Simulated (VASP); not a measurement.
These are PBE GGA, VASP's PBE PAW potentials (set 64) (plane waves; VASP) values and carry that method's errors.

A VASP calculation is set up with these files.

INCAR:
```
SYSTEM = InAs
PREC = Accurate; ENCUT = 480; LREAL = .False.
LASPH = .True.
EDIFF = 1E-7; NELM = 100; ALGO = Normal
LMAXMIX = 4
ISMEAR = 1; SIGMA = 0.1
GGA = PE
ISIF = 2
LWAVE = .False.; LCHARG = .False.
```

POSCAR:
```
InAs
1
    0.0077322919     3.0929167403     3.0929167403
    3.1006490322     0.0000000000     3.1006490322
    3.0929167403     3.0929167403     0.0077322919
In As
1 1
Direct
  0.0000000000   0.0000000000   0.0000000000
  0.2500000000   0.2500000000   0.2500000000
```

### KPOINTS
```
Automatic mesh
0
Gamma
10 10 10
0 0 0
```

POTCAR, in this order: In_d As (PBE.64 set). Program: vasp_std.

Output

File OSZICAR:
```
       N       E                     dE             d eps       ncg     rms          rms(c)
DAV:   1     0.110184350526E+03    0.11018E+03   -0.81141E+03  4446   0.139E+03
DAV:   2     0.115885477572E+00   -0.11007E+03   -0.10695E+03  4656   0.311E+02
DAV:   3    -0.775919722112E+01   -0.78751E+01   -0.78163E+01  5791   0.889E+01
DAV:   4    -0.796443733972E+01   -0.20524E+00   -0.20511E+00  5090   0.165E+01
DAV:   5    -0.797372587478E+01   -0.92885E-02   -0.92882E-02  6451   0.301E+00    0.406E+00
DAV:   6    -0.773568216483E+01    0.23804E+00   -0.44386E-01  6599   0.117E+01    0.228E+00
DAV:   7    -0.771685491049E+01    0.18827E-01   -0.12723E-01  6239   0.327E+00    0.689E-01
DAV:   8    -0.771801510969E+01   -0.11602E-02   -0.12055E-02  5272   0.157E+00    0.174E-01
DAV:   9    -0.771869659968E+01   -0.68149E-03   -0.12700E-03  5451   0.452E-01    0.108E-01
DAV:  10    -0.771881064172E+01   -0.11404E-03   -0.16334E-04  5997   0.157E-01    0.709E-02
DAV:  11    -0.771885561336E+01   -0.44972E-04   -0.15330E-04  4666   0.128E-01    0.544E-02
DAV:  12    -0.771885763330E+01   -0.20199E-05   -0.10425E-05  4786   0.266E-02    0.155E-02
DAV:  13    -0.771885787300E+01   -0.23970E-06   -0.19190E-06  5551   0.886E-03    0.908E-03
DAV:  14    -0.771885812850E+01   -0.25550E-06   -0.14983E-07  4441   0.431E-03    0.298E-03
DAV:  15    -0.771885833615E+01   -0.20765E-06   -0.49903E-08  2683   0.241E-03    0.673E-04
DAV:  16    -0.771885837578E+01   -0.39626E-07   -0.10977E-08  2353   0.118E-03
   1 F= -.77188584E+01 E0= -.77189380E+01  d E =0.238893E-03
```

OUTCAR:
```
------------------------ aborting loop because EDIFF is reached ----------------------------------------
  FORCE on cell =-STRESS in cart. coord.  units (eV):
  Direction    XX          YY          ZZ          XY          YZ          ZX
  --------------------------------------------------------------------------------------
  Total        0.0274018      0.0272772      0.0274018      0.0000000      0.0000000     -0.0927770
  in kB        0.7419198      0.7385464      0.7419198      0.0000000      0.0000000     -2.5119968
  external PRESSURE =       0.7407953 kB  Pullay stress =       0.0000000 kB
  volume of cell :       59.17
      direct lattice vectors                 reciprocal lattice vectors
     0.007732292  3.092916740  3.092916740    -0.162064865  0.161659702  0.162064865
     3.100649032  0.000000000  3.100649032     0.161256561 -0.161659702  0.161256561
     3.092916740  3.092916740  0.007732292     0.162064865  0.161659702 -0.162064865
  FREE ENERGIE OF THE ION-ELECTRON SYSTEM (eV)
  ---------------------------------------------------
  free  energy   TOTEN  =        -7.7188583758 eV

  energy  without entropy=       -7.7190972691  energy(sigma->0) =       -7.71893801
```
(Selected blocks of OUTCAR.)

The compound is InAs in the zinc blende structure. This cell was strained or had an atom moved on purpose.
